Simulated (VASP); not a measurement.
# BIr (Pm-3m) in VASP: a series of runs, part 2 of 2

VASP 6.6.1. Earlier steps stand in the parts before.

## Step 4: Relaxation of cell and atoms, PBEsol, target pressure 10 GPa, at which the enthalpy is minimised

The input, INCAR:

```
SYSTEM = BIr
PREC = Accurate
ENCUT = 500
EDIFF = 1E-7
ISMEAR = -1
SIGMA = 0.05
LREAL = .FALSE.
LASPH = .TRUE.
NELM = 120
ALGO = Normal
ISIF = 3
LWAVE = .FALSE.
LCHARG = .FALSE.
GGA = PS
IBRION = 2
NSW = 60
EDIFFG = -0.01
PSTRESS = 100.0
GGA_COMPAT = .FALSE.
NELMIN = 4
```

The input, KPOINTS:

```
Automatic mesh
0
G
  10 10 10
  0 0 0
```

The input, POSCAR:

```
BIr
1.0
    2.7359300000      0.0000000000      0.0000000000
    0.0000000000      2.7359300000      0.0000000000
    0.0000000000      0.0000000000      2.7359300000
B Ir
1 1
Direct
    0.5000000000      0.5000000000      0.5000000000
    0.0000000000      0.0000000000      0.0000000000
```

Started as:

```bash
$ cat potpaw_PBE.64/B/POTCAR potpaw_PBE.64/Ir/POTCAR > POTCAR
$ mpirun -np 1 vasp_std > vasp.out
```

Run time: 16 s. Hardware: 1 thread of Intel Xeon Platinum 8559C (Emerald Rapids), shared host; peak memory 0.14 GiB.

The run converged. Its results:

```
Free energy                                                : -16.6609 eV
Relaxed volume                                             : 9.79 Å³/atom
Relaxed cell                                               : a = 2.695 Å, b = 2.695 Å, c = 2.695 Å, α = 90.00°, β = 90.00°, γ = 90.00°
Space group after relaxing (to 0.1 Å)                      : Pm-3m (No. 221)
Energy change on relaxing (the run minimises the enthalpy) : +2.7 meV/atom
Ionic steps                                                : 4
Pressure after relaxing                                    : 9.9 GPa
Band gap on the k mesh                                     : zero (bands 6 and 7 overlap by 0.99 eV)
```

The path:
```csv
step,energy change (eV),largest force (eV/Å),pressure (GPa),volume (Å³)
1,0.0000,0.0000,-7.19,20.48
2,0.5299,0.0000,73.80,17.39
3,0.0034,0.0000,9.14,19.60
4,0.0055,0.0000,9.87,19.57
```

Final structure:
```xyz
2
Lattice="2.6948 0.0000 0.0000 0.0000 2.6948 0.0000 0.0000 0.0000 2.6948" Properties=species:S:1:pos:R:3 pbc="T T T"
B     1.3474    1.3474    1.3474
Ir    0.0000    0.0000    0.0000
```

Levels at points of the mesh, in eV from the Fermi level:
```
           k point  band 2  band 3  band 4  band 5  band 6  band 7  band 8  band 9  band 10
(0.00, 0.00, 0.00)   -7.37   -7.37   -1.24   -1.24   -1.24    1.50    1.50    1.50    10.80
(0.50, 0.00, 0.00)   -9.38   -6.51   -4.93   -4.93   -0.90    1.17    7.44    7.44     9.62
(0.50, 0.50, 0.00)   -6.58   -4.82   -4.82   -3.33   -3.33    0.79    3.71    4.33     5.95
(0.50, 0.50, 0.50)   -9.26   -9.26   -2.98    0.96    0.96    5.28    5.28    5.28     7.12
```

Caveat: the cell is relaxed towards a set pressure, so the run minimises the enthalpy, not the energy; the PAW data sets were made with another functional, which shifts forces and pressure a little; spin-orbit coupling is left out, which moves the levels of the heavy elements.

## Step 5: Relaxation of cell and atoms, PBEsol, target pressure 20 GPa, at which the enthalpy is minimised

The input, INCAR:

```
SYSTEM = BIr
ALGO     = Normal         ! electronic algorithm
EDIFF    = 1E-7           ! SCF threshold, eV
EDIFFG   = -0.01          ! ionic threshold
ENCUT    = 500            ! plane-wave cutoff, eV
GGA      = PS             ! functional
GGA_COMPAT= .FALSE.      
IBRION   = 2              ! ionic algorithm
ISIF     = 3              ! what is computed and relaxed
ISMEAR   = -1             ! smearing method
LASPH    = .TRUE.         ! aspherical terms in the spheres
LCHARG   = .FALSE.        ! write CHGCAR
LREAL    = .FALSE.        ! projectors in reciprocal space
LWAVE    = .FALSE.        ! write WAVECAR
NELM     = 120            ! most SCF steps
NELMIN   = 4            
NSW      = 60             ! ionic steps
PREC     = Accurate       ! precision mode
PSTRESS  = 200.0        
SIGMA    = 0.05           ! smearing width, eV
```

The input, KPOINTS:

```
k-points
0
G
  10 10 10
  0 0 0
```

POSCAR is that of step 4.

Potentials or basis: VASP PAW PBE potentials, release 64 (B, Ir).

Started as:

```bash
$ cat potpaw_PBE.64/B/POTCAR potpaw_PBE.64/Ir/POTCAR > POTCAR
$ mpirun -np 1 vasp_std > vasp.out
```

OUTCAR:

```text
SYSTEM = BIr
   EDIFF = 1E-7
   EDIFFG = -0.01
   ENCUT = 500
   GGA = PS
   IBRION = 2
   ISIF = 3
   ISMEAR = -1
   LASPH = .TRUE.
   LREAL = .FALSE.
   NELM = 120
   NELMIN = 4
   NSW = 60
   PREC = Accurate
   PSTRESS = 200.0

 ion  position               nearest neighbor table
   1  0.500  0.500  0.500-   2 2.37   2 2.37   2 2.37   2 2.37   2 2.37   2 2.37   2 2.37   2 2.37

   2  0.000  0.000  0.000-   1 2.37   1 2.37   1 2.37   1 2.37   1 2.37   1 2.37   1 2.37   1 2.37

  LATTYP: Found a simple cubic cell.
 ALAT       =     2.7359300000

  Lattice vectors:

 A1 = (   2.7359300000,   0.0000000000,   0.0000000000)
 A2 = (   0.0000000000,   2.7359300000,   0.0000000000)
 A3 = (   0.0000000000,   0.0000000000,   2.7359300000)

Analysis of symmetry for initial positions (statically):
=====================================================================
 Subroutine PRICEL returns:
 Original cell was already a primitive cell.

 Routine SETGRP: Setting up the symmetry group for a
 simple cubic supercell.

 Subroutine GETGRP returns: Found 48 space group operations
 (whereof 48 operations were pure point group operations)
 out of a pool of 48 trial point group operations.

The static configuration has the point symmetry O_h .
[... 171 lines left out ...]
  in kB      -71.8782506    -71.8782506    -71.8782506      0.0000000     -0.0000000      0.0000000
  external PRESSURE =    -271.8782506 kB  Pullay stress =     200.0000000 kB
[... 139 lines left out ...]
--------------------------------------- Ionic step        5  -------------------------------------------

 number of electron      12.0000002 magnetization

 Free energy of the ion-electron system (eV)
  ---------------------------------------------------
  ext. energy  EPLUGINS =         0.00000000
  ---------------------------------------------------
  free energy    TOTEN  =       -16.61923722 eV

  energy without entropy =      -16.61619041  energy(sigma->0) =      -16.61771382

 E-fermi :  11.6428     XC(G=0): -14.0462

 val. band max:       11.6316776412   @ k =   0.4000   0.4000   0.3000
 cond. band min:      11.6571441043   @ k =   0.3000   0.0000   0.0000
 fundamental gap:      0.0254664631
 Fermi energy:        11.6427996091

 k-point     1 :       0.0000    0.0000    0.0000
  band No.  band energies     occupation
      1      -3.5026      2.00000
      2       4.0179      2.00000
      3       4.0179      2.00000
      4      10.3682      2.00000
      5      10.3682      2.00000
      6      10.3682      2.00000
      7      13.0933      0.00000
      8      13.0933      0.00000
      9      13.0933      0.00000
     10      22.7896      0.00000
[... 287 lines left out ...]
 k-point    24 :       0.3000    0.1000    0.1000
  band No.  band energies     occupation
      1      -1.0648      2.00000
      2       4.1112      2.00000
      3       4.8304      2.00000
      4       7.0242      2.00000
      5       7.4134      2.00000
      6       9.7709      2.00000
      7      12.3375      0.00000
      8      16.5454      0.00000
      9      16.9986      0.00000
     10      23.0525      0.00000

 [... further k-points ...]

------------------------ aborting loop because EDIFF is reached ----------------------------------------

  FORCE on cell =-STRESS in cart. coord.  units (eV):
  Direction    XX          YY          ZZ          XY          YZ          ZX
  --------------------------------------------------------------------------------------
  -------------------------------------------------------------------------------------
  Total        2.3958435      2.3958435      2.3958435      0.0000000      0.0000000     -0.0000000
  in kB      200.7539501    200.7539501    200.7539501      0.0000000      0.0000000     -0.0000000
  external PRESSURE =       0.7539501 kB  Pullay stress =     200.0000000 kB
[... 21 lines left out ...]
  energy  without entropy=      -16.6161904143  energy(sigma->0) =      -16.61771382

  enthalpy is  TOTEN    =       -14.2323915232 eV   P V=        2.3868456972

 reached required accuracy - stopping structural energy minimisation
```

OSZICAR:

```text
N       E                     dE             d eps       ncg     rms          rms(c)
DAV:   1     0.619266764571E+02    0.61927E+02   -0.58054E+03  1128   0.110E+03
DAV:   2    -0.154151907643E+02   -0.77342E+02   -0.72359E+02  1124   0.251E+02
DAV:   3    -0.179493888717E+02   -0.25342E+01   -0.24632E+01  1374   0.497E+01
[... 45 lines left out ...]
DAV:   1    -0.166193707004E+02    0.30760E-02   -0.35684E-03  1150   0.947E-01    0.141E-01
DAV:   2    -0.166192467642E+02    0.12394E-03   -0.79088E-04  1448   0.337E-01    0.279E-02
DAV:   3    -0.166192386529E+02    0.81113E-05   -0.27065E-05  1344   0.523E-02    0.209E-02
DAV:   4    -0.166192371749E+02    0.14779E-05   -0.59723E-06  1220   0.239E-02    0.209E-03
DAV:   5    -0.166192372204E+02   -0.45452E-07   -0.16955E-07   784   0.338E-03
   5 F= -.14232392E+02 E0= -.14230868E+02  d E =-.122481E+00
```

Wall time 20 s (1 thread of Intel Xeon Platinum 8559C (Emerald Rapids), shared host); peak memory 0.14 GiB.

What came out:

- Free energy: -16.6192 eV
- Relaxed volume: 9.56 Å³/atom
- Relaxed cell: a = 2.674 Å, b = 2.674 Å, c = 2.674 Å, α = 90.00°, β = 90.00°, γ = 90.00°
- Space group after relaxing (to 0.1 Å): Pm-3m (No. 221)
- Energy change on relaxing (the run minimises the enthalpy): +23.6 meV/atom
- Ionic steps: 5
- Pressure after relaxing: 20.1 GPa
- Band gap on the k mesh: zero (bands 6 and 7 overlap by 1.02 eV)

Step by step:
| step | energy change (eV) | largest force (eV/Å) | pressure (GPa) | volume (Å³) |
| --- | --- | --- | --- | --- |
| 1 | 0.0000 | 0.0000 | -7.19 | 20.48 |
| 2 | 1.6766 | 0.0000 | 156.22 | 15.75 |
| 3 | 0.0347 | 0.0000 | 17.56 | 19.23 |
| 4 | 0.0439 | 0.0000 | 19.44 | 19.15 |
| 5 | 0.0471 | 0.0000 | 20.08 | 19.12 |

Final structure:
```cif
data_structure
_symmetry_space_group_name_H-M 'P 1'
_symmetry_Int_Tables_number 1
_cell_length_a 2.6740
_cell_length_b 2.6740
_cell_length_c 2.6740
_cell_angle_alpha 90.000
_cell_angle_beta 90.000
_cell_angle_gamma 90.000
_cell_volume 19.12
loop_
_atom_site_label
_atom_site_type_symbol
_atom_site_fract_x
_atom_site_fract_y
_atom_site_fract_z
_atom_site_occupancy
B1 B 0.50000 0.50000 0.50000 1
Ir1 Ir 0.00000 0.00000 0.00000 1
```

Levels at points of the mesh, in eV from the Fermi level:
| k point | band 4 | band 5 | band 6 | band 7 | band 8 | band 9 |
| --- | --- | --- | --- | --- | --- | --- |
| (0.00, 0.00, 0.00) | -1.27 | -1.27 | -1.27 | 1.45 | 1.45 | 1.45 |
| (0.50, 0.00, 0.00) | -5.10 | -5.10 | -0.92 | 1.21 | 7.57 | 7.57 |
| (0.50, 0.50, 0.00) | -4.97 | -3.45 | -3.45 | 0.84 | 3.69 | 4.52 |
| (0.50, 0.50, 0.50) | -3.01 | 1.01 | 1.01 | 5.35 | 5.35 | 5.35 |

Caveat: the cell is relaxed towards a set pressure, so the run minimises the enthalpy, not the energy; the PAW data sets were made with another functional, which shifts forces and pressure a little; spin-orbit coupling is left out, which moves the levels of the heavy elements.

## Step 6: The runs side by side

| cell | gap on the mesh (eV) | pressure (GPa) |
| --- | --- | --- |
| relaxed to 2 GPa | none | 2.0 |
| relaxed to 5 GPa | none | 5.0 |
| relaxed to 10 GPa | none | 9.9 |
| relaxed to 20 GPa | none | 20.1 |

Alike in all rows: task relaxation of cell and atoms; level PBEsol; potentials or basis VASP PAW PBE potentials, release 64 (B, Ir); no spin polarisation; k mesh 10 × 10 × 10; cutoff (eV) 500; smearing fermi-dirac 0.05 eV.

Caveats: the cell is relaxed towards a set pressure, so the run minimises the enthalpy, not the energy; the PAW data sets were made with another functional, which shifts forces and pressure a little; spin-orbit coupling is left out, which moves the levels of the heavy elements.

Total energies depend on the potentials used, so only differences within one code and one set of settings carry meaning.
